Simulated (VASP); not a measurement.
An input for the unnamed code (written as the equivalent of a VASP run, and not itself run):

Unnamed-code input:
```yaml
crystal:
  lattice:
    - [3.8071090, 0.0000000, 0.0000000]
    - [0.0000000, 3.8071090, 0.0000000]
    - [0.0000000, 0.0000000, 3.8071090]
  atoms:
    - { symbol: Cu, position: [0.0000000, 0.5000000, 0.5000000] }
    - { symbol: Cu, position: [0.5000000, 0.0000000, 0.5000000] }
    - { symbol: Cu, position: [0.5000000, 0.5000000, 0.0000000] }
    - { symbol: Au, position: [0.0000000, 0.0000000, 0.0000000] }
kpoints:
  mp_grid: { grid: [9, 9, 9] }
hamiltonian:
  xc: pbe
  pseudopotentials: { kind: paw }
magnetization: { noncollinear: true, spin_orbit: true }
scf:
  occupations: { method: gaussian, width: 0.272 }
  max_iter: 100
output: { forces: true, stress: true, eigenvalues: true }
```

Question: Translate this input to VASP (INCAR, KPOINTS, POSCAR, choice of POTCAR).

Answer: This is not unique; one that fits is 
File KPOINTS:
```
Automatic mesh
0
G
 9 9 9
0 0 0
```

### POSCAR
```
Cu3Au
1
    3.8071090000     0.0000000000     0.0000000000
    0.0000000000     3.8071090000     0.0000000000
    0.0000000000     0.0000000000     3.8071090000
Cu Au
3 1
Direct
  0.0000000000   0.5000000000   0.5000000000
  0.5000000000   0.0000000000   0.5000000000
  0.5000000000   0.5000000000   0.0000000000
  0.0000000000   0.0000000000   0.0000000000
```

**INCAR**
```
SYSTEM  =  Cu3Au
PREC  =  Accurate; ENCUT  =  300; LREAL  =  .False.
LASPH  =  .True.
EDIFF  =  1E-6; NELM  =  100; ALGO  =  Normal
LMAXMIX  =  6
ISMEAR  =  0; SIGMA  =  0.272
GGA  =  PE; GGA_COMPAT  =  .False.
MAGMOM  =  12*0.0; LSORBIT  =  .True.; LNONCOLLINEAR  =  .True.
ISIF  =  2
LWAVE  =  .False.; LCHARG  =  .False.; LORBIT  =  11
```

POTCAR, in this order: Cu Au (PBE.64 set). Program: vasp_ncl.

What does not carry over: each code has its own PAW files, so the cut-off isn't converted (ENCUT is set for VASP's; basis.ecutwfc is left out, and the unnamed code then takes the one that its files recommend); the unnamed code stops its SCF on the density residual and VASP on the energy change (EDIFF).

The structure comes from a computed database's Cu3Au entry; how it stands against other phases isn't given here. The cell was not relaxed at this level. The run is one of a series of settings (GGA_COMPAT = .FALSE., LNONCOLLINEAR = .TRUE., LSORBIT = .TRUE., MAGMOM = 0.0 0.0 0.0 0.0 0.0 0.0 0.0 0.0 0.0 0.0 0.0 0.0, program vasp_ncl against the base run), some of them coarse on purpose.
